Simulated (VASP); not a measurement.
Input of a VASP 6.6.1 run:

File INCAR:

```
SYSTEM = FeIrO
  PREC = Accurate
  ENCUT = 520
  EDIFF = 1E-7
  ISMEAR = -1
  SIGMA = 0.05
  LREAL = .FALSE.
  LASPH = .TRUE.
  NELM = 100
  ALGO = Normal
  ISIF = 2
  LWAVE = .FALSE.
  LCHARG = .FALSE.
  ISPIN = 2
  MAGMOM = 3 0.6 0
  LORBIT = 11
  LMAXMIX = 4
  GGA = PE
  NBANDS = 22
```

KPOINTS

```
Automatic mesh
0
G
  9 9 9
  0 0 0
```

POSCAR

```
FeIrO
1.0
    3.5837536200      0.0000000000      0.0000000000
   -1.7918768100      3.1036216700      0.0000000000
    0.0000000000      0.0000000000      3.0776525900
Fe Ir O
1 1 1
Direct
    0.0000000000      0.0000000000      0.5000000000
    0.3333333300      0.6666666700      0.5000000000
    0.6666666700      0.3333333300      0.0000000000
```

Potentials or basis: VASP PAW PBE potentials, release 64 (Fe, Ir, O).

Launch:

```sh
$ cat potpaw_PBE.64/Fe/POTCAR potpaw_PBE.64/Ir/POTCAR potpaw_PBE.64/O/POTCAR > POTCAR
$ mpirun -np 1 vasp_std > vasp.out
```

(1) Predict the site moments.

(2) What does it give for the net moment?

(3) What does it give for the pressure?

Answers

(1) Fe +0.47; Ir +0.02; O +0.03 μB.

(2) 0.56 μB per cell.

(3) 40.2 GPa.

Caveat: the pressure on the cell as given is tens of GPa; a cell with one magnetic atom can't hold antiferromagnetic order, which such compounds often take.

Run time: the PBE single point behind this (3 atoms in its input) took 75 s of wall time on one MPI rank of Intel Xeon Platinum 8375C (Ice Lake). The host was shared with other jobs, which can slow a run.
